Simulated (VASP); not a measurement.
OSZICAR of a VASP run on AgF:

**OSZICAR**
```
...
 Linear response DOF=           6
 Linear response progress:
  Degree of freedom:   1/  6
       N       E                     dE             d eps       ncg     rms          rms(c)
RMM:   1    -0.308325033008E+00   -0.30833E+00   -0.25908E-01  1211   0.356E+00
RMM:   2    -0.296401387740E+00    0.11924E-01   -0.11048E-02  1054   0.676E-01    0.266E-01
RMM:   3    -0.296311810880E+00    0.89577E-04   -0.37723E-04  1068   0.109E-01    0.155E-01
RMM:   4    -0.296355790740E+00   -0.43980E-04   -0.68479E-05  1071   0.555E-02    0.973E-03
RMM:   5    -0.296371176351E+00   -0.15386E-04   -0.10487E-06  1110   0.609E-03    0.283E-03
RMM:   6    -0.296382370727E+00   -0.11194E-04    0.64799E-07  1134   0.412E-03    0.458E-04
RMM:   7    -0.296385824152E+00   -0.34534E-05    0.11896E-07  1142   0.662E-04    0.131E-04
RMM:   8    -0.296386539821E+00   -0.71567E-06    0.58079E-09  1148   0.164E-04    0.364E-05
RMM:   9    -0.296386430429E+00    0.10939E-06   -0.35970E-09  1178   0.465E-05    0.169E-05
RMM:  10    -0.296386339184E+00    0.91245E-07    0.54429E-09  1162   0.247E-05    0.334E-06
RMM:  11    -0.296386329069E+00    0.10115E-07    0.16180E-08  1056   0.560E-06    0.116E-06
RMM:  12    -0.296386337380E+00   -0.83107E-08    0.15888E-09   893   0.228E-06    0.513E-07
 Linear response progress:
  Degree of freedom:   2/  6
       N       E                     dE             d eps       ncg     rms          rms(c)
RMM:   1    -0.314030925764E+00   -0.31403E+00   -0.25326E-01   934   0.357E+00
RMM:   2    -0.303424668335E+00    0.10606E-01   -0.94459E-03   800   0.651E-01    0.330E-01
RMM:   3    -0.303126318068E+00    0.29835E-03   -0.21545E-04   803   0.113E-01    0.208E-01
RMM:   4    -0.302910817322E+00    0.21550E-03    0.22934E-04   855   0.749E-02    0.143E-02
RMM:   5    -0.302964914693E+00   -0.54097E-04   -0.11335E-04   870   0.199E-02    0.408E-03
RMM:   6    -0.302965243363E+00   -0.32867E-06   -0.24525E-05   874   0.414E-03    0.194E-03
RMM:   7    -0.302972810044E+00   -0.75667E-05   -0.36525E-05   867   0.220E-03    0.515E-04
RMM:   8    -0.302971018845E+00    0.17912E-05   -0.50384E-06   877   0.660E-04    0.273E-04
RMM:   9    -0.302970597317E+00    0.42153E-06    0.14295E-06   936   0.704E-04    0.160E-04
RMM:  10    -0.302969955303E+00    0.64201E-06    0.31070E-06   937   0.452E-04    0.120E-04
RMM:  11    -0.302969811336E+00    0.14397E-06   -0.85391E-08   948   0.376E-04    0.537E-05
RMM:  12    -0.302970153947E+00   -0.34261E-06    0.25471E-07   941   0.207E-04    0.341E-05
RMM:  13    -0.302970324690E+00   -0.17074E-06   -0.30813E-07   940   0.123E-04    0.231E-05
RMM:  14    -0.302970248726E+00    0.75965E-07    0.31422E-07   943   0.107E-04    0.103E-05
RMM:  15    -0.302970212398E+00    0.36328E-07   -0.45103E-08   930   0.320E-05    0.759E-06
RMM:  16    -0.302970177772E+00    0.34626E-07   -0.57323E-08   925   0.228E-05    0.173E-06
RMM:  17    -0.302970179511E+00   -0.17392E-08   -0.26766E-08   804   0.672E-06    0.121E-06
 Linear response progress:
  Degree of freedom:   3/  6
       N       E                     dE             d eps       ncg     rms          rms(c)
RMM:   1    -0.335446076563E+00   -0.33545E+00   -0.25871E-01   916   0.353E+00
RMM:   2    -0.324550744695E+00    0.10895E-01   -0.12099E-02   813   0.703E-01    0.404E-01
RMM:   3    -0.324328657641E+00    0.22209E-03   -0.32743E-04   827   0.117E-01    0.227E-01
RMM:   4    -0.324262002027E+00    0.66656E-04   -0.80961E-05   865   0.681E-02    0.317E-02
RMM:   5    -0.324291009586E+00   -0.29008E-04    0.23641E-05   900   0.172E-02    0.569E-03
RMM:   6    -0.324327865082E+00   -0.36855E-04   -0.89819E-06   890   0.411E-03    0.235E-03
RMM:   7    -0.324354034007E+00   -0.26169E-04   -0.38205E-06   871   0.269E-03    0.602E-04
RMM:   8    -0.324362013871E+00   -0.79799E-05   -0.46135E-07   889   0.110E-03    0.354E-04
RMM:   9    -0.324368357045E+00   -0.63432E-05   -0.92932E-08   936   0.136E-03    0.252E-04
RMM:  10    -0.324370273612E+00   -0.19166E-05   -0.51524E-07   932   0.775E-04    0.116E-04
RMM:  11    -0.324370530135E+00   -0.25652E-06   -0.86556E-09   936   0.258E-04    0.706E-05
RMM:  12    -0.324370503347E+00    0.26787E-07    0.44904E-07   947   0.306E-04    0.364E-05
RMM:  13    -0.324370429580E+00    0.73767E-07    0.66823E-07   943   0.158E-04    0.263E-05
RMM:  14    -0.324370466706E+00   -0.37126E-07    0.87911E-08   943   0.150E-04    0.113E-05
RMM:  15    -0.324370490676E+00   -0.23969E-07    0.37843E-07   936   0.543E-05    0.613E-06
RMM:  16    -0.324370499412E+00   -0.87361E-08    0.29682E-08   939   0.341E-05    0.325E-06
 Linear response progress:
  Degree of freedom:   4/  6
       N       E                     dE             d eps       ncg     rms          rms(c)
RMM:   1    -0.521687168179E+00   -0.52169E+00    0.90125E-01  1431   0.478E+00
RMM:   2    -0.522695512377E+00   -0.10083E-02   -0.97727E-03  1061   0.607E-01    0.293E-01
RMM:   3    -0.523941729808E+00   -0.12462E-02   -0.63545E-04  1050   0.129E-01    0.162E-01
RMM:   4    -0.525399130304E+00   -0.14574E-02   -0.13124E-04  1010   0.741E-02    0.197E-02
RMM:   5    -0.525557691837E+00   -0.15856E-03   -0.92950E-06  1163   0.145E-02    0.554E-03
RMM:   6    -0.525502692836E+00    0.54999E-04   -0.14500E-06  1049   0.703E-03    0.140E-03
RMM:   7    -0.525501366782E+00    0.13261E-05   -0.75844E-08  1175   0.129E-03    0.791E-04
RMM:   8    -0.525501743483E+00   -0.37670E-06   -0.22946E-08  1137   0.531E-04    0.816E-05
RMM:   9    -0.525501198071E+00    0.54541E-06   -0.25217E-09  1174   0.109E-04    0.349E-05
RMM:  10    -0.525501449274E+00   -0.25120E-06   -0.45534E-10  1140   0.425E-05    0.420E-06
RMM:  11    -0.525501456140E+00   -0.68666E-08   -0.82343E-09  1202   0.955E-06    0.325E-06
 Linear response progress:
  Degree of freedom:   5/  6
       N       E                     dE             d eps       ncg     rms          rms(c)
RMM:   1    -0.530935074838E+00   -0.53094E+00    0.87867E-01  1045   0.484E+00
RMM:   2    -0.529534998736E+00    0.14001E-02   -0.76812E-03   790   0.599E-01    0.398E-01
RMM:   3    -0.530758812371E+00   -0.12238E-02   -0.69682E-04   838   0.155E-01    0.234E-01
RMM:   4    -0.532292180430E+00   -0.15334E-02   -0.28823E-04   778   0.866E-02    0.211E-02
RMM:   5    -0.532317215688E+00   -0.25035E-04    0.18299E-06   881   0.247E-02    0.654E-03
RMM:   6    -0.532263991877E+00    0.53224E-04    0.58976E-06   839   0.879E-03    0.224E-03
RMM:   7    -0.532251586998E+00    0.12405E-04   -0.17867E-08   835   0.259E-03    0.986E-04
RMM:   8    -0.532246764335E+00    0.48227E-05   -0.12567E-06   871   0.125E-03    0.430E-04
RMM:   9    -0.532251064839E+00   -0.43005E-05   -0.16213E-07   930   0.104E-03    0.221E-04
RMM:  10    -0.532252917474E+00   -0.18526E-05   -0.40440E-07   934   0.407E-04    0.150E-04
RMM:  11    -0.532254424123E+00   -0.15066E-05    0.16637E-07   948   0.577E-04    0.872E-05
RMM:  12    -0.532254447854E+00   -0.23731E-07    0.12700E-07   939   0.237E-04    0.509E-05
RMM:  13    -0.532254301395E+00    0.14646E-06   -0.48644E-07   943   0.129E-04    0.359E-05
RMM:  14    -0.532254275720E+00    0.25676E-07    0.46463E-08   941   0.127E-04    0.217E-05
RMM:  15    -0.532254437157E+00   -0.16144E-06   -0.22197E-07   942   0.773E-05    0.731E-06
RMM:  16    -0.532254444700E+00   -0.75435E-08    0.47732E-09   933   0.341E-05    0.388E-06
 Linear response progress:
  Degree of freedom:   6/  6
       N       E                     dE             d eps       ncg     rms          rms(c)
RMM:   1    -0.555818393376E+00   -0.55582E+00    0.85665E-01  1042   0.478E+00
RMM:   2    -0.554876202227E+00    0.94219E-03   -0.85327E-03   790   0.602E-01    0.371E-01
RMM:   3    -0.556041501166E+00   -0.11653E-02   -0.79606E-04   811   0.159E-01    0.202E-01
RMM:   4    -0.557398569637E+00   -0.13571E-02   -0.21810E-04   773   0.922E-02    0.330E-02
RMM:   5    -0.557553720835E+00   -0.15515E-03   -0.11751E-06   879   0.215E-02    0.834E-03
RMM:   6    -0.557523969420E+00    0.29751E-04   -0.73275E-07   881   0.792E-03    0.299E-03
RMM:   7    -0.557490237681E+00    0.33732E-04   -0.14006E-06   784   0.369E-03    0.730E-04
RMM:   8    -0.557487448679E+00    0.27890E-05   -0.18788E-07   894   0.916E-04    0.349E-04
RMM:   9    -0.557488631786E+00   -0.11831E-05   -0.13742E-07   918   0.734E-04    0.156E-04
RMM:  10    -0.557489491749E+00   -0.85996E-06    0.93595E-08   929   0.343E-04    0.806E-05
RMM:  11    -0.557488915816E+00    0.57593E-06    0.13800E-07   936   0.241E-04    0.642E-05
RMM:  12    -0.557488303353E+00    0.61246E-06    0.23607E-07   919   0.127E-04    0.427E-05
RMM:  13    -0.557487847125E+00    0.45623E-06    0.53504E-07   947   0.151E-04    0.276E-05
RMM:  14    -0.557487871047E+00   -0.23922E-07    0.10885E-07   940   0.838E-05    0.164E-05
RMM:  15    -0.557487952015E+00   -0.80968E-07    0.12362E-07   940   0.542E-05    0.648E-06
RMM:  16    -0.557487996443E+00   -0.44427E-07    0.30086E-08   937   0.254E-05    0.325E-06
RMM:  17    -0.557487977440E+00    0.19002E-07    0.53956E-10   881   0.120E-05    0.178E-06
RMM:  18    -0.557487974723E+00    0.27169E-08   -0.48162E-09   824   0.889E-06    0.175E-06
 Linear response finished
```

Question: Which electronic solver shows in the log?

Answer: It is RMM-DIIS, which VASP uses here to solve the linear-response equations. It doesn't tell the ALGO of the ground-state run: the INCAR had ALGO = Normal.

Question: Did the linear response converge for all six degrees of freedom?

Answer: Yes. Each one ends with an energy change below EDIFF = 1E-8, well before NELM = 100 steps. The energies in these lines belong to the response and aren't the total energy of the cell (PBE GGA, plane waves, VASP's PBE PAW potentials (set 64)).  The cell holds a wide vacuum, so values per volume refer to the whole cell.

The cell is a sheet with vacuum, built from a generated, hypothetical structure that wasn't relaxed.
